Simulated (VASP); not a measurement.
Computed with PBEsol GGA, VASP's PBE PAW potentials (set 64) (plane waves; VASP).

A VASP calculation is set up with these files.

File KPOINTS:
```
K-points
0
gamma
  6 6 4
0 0 0
```

### POSCAR
```
ZnSe
1
    4.0273312464     0.0000000000     0.0000000000
    0.0000000000     4.0273312464     0.0000000000
    0.0000000000     0.0000000000     5.5782687971
Zn Se
2 2
Direct
  0.0000000000   0.0000000000   0.0000000000
  0.5000000000   0.5000000000   0.5000000000
  0.5000000000   0.0000000000   0.2500000000
  0.0000000000   0.5000000000   0.7500000000
```

### INCAR
```
ENCUT = 500   ! plane-wave cut-off (eV)
SYSTEM = ZnSe
IBRION = 2
SIGMA = 0.05
NELM = 100   ! most electronic steps
LCHARG = F
LASPH = T
LREAL = F   ! projection in real space or not
NSW = 30   ! most ionic steps
GGA = PS   ! PBEsol
LATTICE_CONSTRAINTS = .FALSE. .FALSE. .TRUE.
ALGO = Normal
LMAXMIX = 4   ! l cut-off of mixed one-centre charges
LWAVE = F
EDIFFG = -0.01
ISMEAR = 0   ! Gaussian
ISIF = 3   ! ions, shape and volume
EDIFF = 1E-6
PREC = Accurate
```

POTCAR, in this order: Zn Se (PBE.64 set). Program: vasp_std.

The run wrote:

File OSZICAR:
```
       N       E                     dE             d eps       ncg     rms          rms(c)
DAV:   1     0.222995039080E+03    0.22300E+03   -0.17154E+04  1320   0.182E+03
DAV:   2     0.603550619970E+01   -0.21696E+03   -0.21176E+03  1374   0.358E+02
DAV:   3    -0.137782807818E+02   -0.19814E+02   -0.19708E+02  1572   0.110E+02
DAV:   4    -0.141466870672E+02   -0.36841E+00   -0.36818E+00  1440   0.153E+01
DAV:   5    -0.141499202647E+02   -0.32332E-02   -0.32326E-02  1572   0.137E+00    0.697E+00
DAV:   6    -0.135506029535E+02    0.59932E+00   -0.17716E+00  1696   0.394E+01    0.534E+00
DAV:   7    -0.135454765293E+02    0.51264E-02   -0.10111E+00  1374   0.640E+00    0.218E+00
DAV:   8    -0.135404192911E+02    0.50572E-02   -0.27720E-02  1718   0.267E+00    0.698E-01
DAV:   9    -0.135396225578E+02    0.79673E-03   -0.71701E-03  1578   0.170E+00    0.108E-01
DAV:  10    -0.135396522551E+02   -0.29697E-04   -0.62801E-04  1502   0.354E-01    0.632E-02
DAV:  11    -0.135397226775E+02   -0.70422E-04   -0.20855E-04  1656   0.151E-01    0.144E-02
DAV:  12    -0.135397192915E+02    0.33860E-05   -0.73568E-05  1804   0.161E-01    0.472E-03
DAV:  13    -0.135397202575E+02   -0.96596E-06   -0.76159E-06  1428   0.321E-02
   1 F= -.13539720E+02 E0= -.13539720E+02  d E =-.135397E+02
```

File OUTCAR:
```
------------------------ aborting loop because EDIFF is reached ----------------------------------------
  FORCE on cell =-STRESS in cart. coord.  units (eV):
  Direction    XX          YY          ZZ          XY          YZ          ZX
  --------------------------------------------------------------------------------------
  Total       -0.4202824     -0.4202824     -0.0381382      0.0000000      0.0000000      0.0000000
  in kB       -7.4424799     -7.4424799     -0.6753616      0.0000000      0.0000000      0.0000000
  external PRESSURE =      -5.1867738 kB  Pullay stress =       0.0000000 kB
  volume of cell :       90.48
      direct lattice vectors                 reciprocal lattice vectors
     4.027331246  0.000000000  0.000000000     0.248303390  0.000000000  0.000000000
     0.000000000  4.027331246  0.000000000     0.000000000  0.248303390  0.000000000
     0.000000000  0.000000000  5.578268797     0.000000000  0.000000000  0.179267087
  FREE ENERGIE OF THE ION-ELECTRON SYSTEM (eV)
  ---------------------------------------------------
  free  energy   TOTEN  =       -13.5397202575 eV

  energy  without entropy=      -13.5397202575  energy(sigma->0) =      -13.53972026

 reached required accuracy - stopping structural energy minimisation
```
(Selected blocks of OUTCAR.)

The compound is ZnSe in the zinc blende structure. This cell is a film held at an in-plane strain of +1 % and +1 %.
